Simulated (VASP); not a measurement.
A convergence study with VASP on Si (diamond): a few settings are varied, all else stays as given below, so the limit is that of these other settings. The cell's lengths are 1 % over those of the tabulated start and one atom is moved, so it is off equilibrium.

```
Si
1.0
    0.00000     2.74266     2.74266
    2.74266     0.00000     2.74266
    2.74266     2.74266     0.00000
Si
2
Direct
  0.00000   0.00000   0.00000
  0.23895   0.26105   0.26105
```

Computed with PBE GGA, VASP's PBE PAW potentials (set 64) (plane waves; VASP). The last row used: LREAL = Auto, 600 eV cut-off, 7×7×7 Γ-centred mesh, Gaussian smearing of 0.050 eV, potentials Si.

Gaps are read on the run's mesh, which can miss a band edge.

```
setting                                        E (eV/atom)  pressure (GPa)  largest force (eV/Å)  gap on the mesh (eV)  plane waves
---------------------------------------------  -----------  --------------  --------------------  --------------------  -----------
ENCUT = 300, LREAL = .FALSE., PREC = Normal        -5.4051           -0.77                 0.778                 0.298          531
ENCUT = 400, LREAL = .FALSE., PREC = Normal     (withheld)           -0.67                 0.776                 0.295          760
ENCUT = 500, LREAL = .FALSE., PREC = Normal        -5.4081           -0.67                 0.776                 0.295         1067
ENCUT = 600, LREAL = .FALSE., PREC = Normal        -5.4082           -0.66                 0.776                 0.295         1411
ENCUT = 500, LREAL = .FALSE., PREC = Accurate      -5.4081           -0.66                 0.776                 0.295         1067
ENCUT = 600, LREAL = .FALSE., PREC = Accurate      -5.4082           -0.66                 0.776                 0.295         1411
ENCUT = 300, LREAL = Auto, PREC = Normal           -5.4065           -0.85                 0.778                 0.298          531
ENCUT = 400, LREAL = Auto, PREC = Normal           -5.4086           -0.71                 0.776                 0.296          760
ENCUT = 500, LREAL = Auto, PREC = Normal           -5.4086           -0.61                 0.780                 0.295         1067
ENCUT = 600, LREAL = Auto, PREC = Normal           -5.4083           -0.78                 0.760                 0.295         1411
ENCUT = 300, LREAL = Auto, PREC = Accurate      (withheld)           -0.78                 0.777                 0.298          531
ENCUT = 400, LREAL = Auto, PREC = Accurate         -5.4085           -0.66                 0.777                 0.295          760
ENCUT = 500, LREAL = Auto, PREC = Accurate         -5.4085           -0.69                 0.775                 0.295         1067
ENCUT = 600, LREAL = Auto, PREC = Accurate         -5.4084           -0.64                 0.777                 0.295         1411
```

Some entries are withheld; supply them.

- ENCUT = 400, LREAL = .FALSE., PREC = Normal, E (eV/atom): -5.4080
- ENCUT = 300, LREAL = Auto, PREC = Accurate, E (eV/atom): -5.4055

Left out are rungs that failed or repeat a setting and relaxations that didn't move; long series are thinned to 24 rows.

The compound is Si in the diamond structure. The cell was not relaxed at this level, it is distorted from the ideal structure.
